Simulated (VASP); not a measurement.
Energy against volume of HgSe (zinc blende). Calculation: rev-vdW-DF2, VASP's PBE PAW potentials (set 64) (plane waves; VASP). Settings: 520 eV cut-off, 10×10×10 Γ-centred mesh, first-order Methfessel-Paxton smearing of 0.10 eV, potentials Hg Se.

```
V (Å³/atom)  E (eV/atom)
-----------  -----------
29.163          -0.10559
30.065          -0.10992
30.966          -0.10639
31.868          -0.09630
```

Problem. Fit these four points and predict the energy of the run at 28.261 Å³/atom.

Solution. A cubic in V^(−2/3), the third-order Birch-Murnaghan form, passes through the four points with V0 = 30.08 Å³/atom and B0 = 46 GPa, and gives -0.0918 eV/atom there. The run gave -0.0918 eV/atom, -0.0 meV/atom from the fit; all five points give B0 = 46 GPa.

The compound is HgSe in the zinc blende structure. It was relaxed first, which changed the volume by +7 %.
